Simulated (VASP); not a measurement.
# From VASP inputs to the unnamed code: LuP (rocksalt)

INCAR

```
IBRION = 2
GGA = PS
LWAVE = .FALSE.
EDIFFG = -5E-3
PREC = Accurate
ISMEAR = -1
NELM = 120
ENCUT = 600
ISIF = 3
LCHARG = .FALSE.
NBANDS = 14
NSW = 40
LASPH = .TRUE.
LREAL = .FALSE.
SIGMA = 0.02
EDIFF = 1E-7
```

KPOINTS

```
KPOINTS created by Atomic Simulation Environment
0
Gamma
8 8 8
0 0 0
```

POSCAR

```
Lu P
 1.0000000000000000
    -0.0000000000000000    2.7660099194217267    2.7660099194217267
     2.7660099194217267    0.0000000000000000    2.7660099194217267
     2.7660099194217267    2.7660099194217267   -0.0000000000000000
 Lu  P
   1   1
Cartesian
  0.0000000000000000  0.0000000000000000 -0.0000000000000000
  2.7660099194217267  2.7660099194217267  2.7660099194217267
```

VASP ran with the recommended PBE PAW datasets (14 valence electrons in the cell).

Write an unnamed-code input for this cell and level of theory.



```yaml
crystal:
  lattice:
    - [0.0, 2.7660099194, 2.7660099194]
    - [2.7660099194, 0.0, 2.7660099194]
    - [2.7660099194, 2.7660099194, 0.0]
  atoms:
    - { symbol: Lu, position: [0.0, 0.0, 0.0] }
    - { symbol: P, position: [0.5, 0.5, 0.5] }
kpoints:
  mp_grid: { grid: [8, 8, 8] }
hamiltonian:
  xc: pbesol
scf:
  occupations: { method: fermi_dirac, width: 0.02 }
relax:
  f_tol: 0.005
  cell: {}
```

Other inputs would serve too.

```tsv
	VASP	unnamed code
relaxed cell vector lengths	3.864, 3.864, 3.864 Å	3.853, 3.853, 3.853 Å
relaxed cell volume	40.81 Å³	40.44 Å³
```

Datasets and cutoffs are each program's own. VASP's cell holds 14 valence electrons and the unnamed code's 30.

The PBEsol relaxation behind this (2 atoms in its input) took 30 s of wall time on one MPI rank of Intel Xeon Platinum 8488C. Launch command: `mpirun -np 1 vasp_std`. The host was shared with other jobs, which can slow a run.
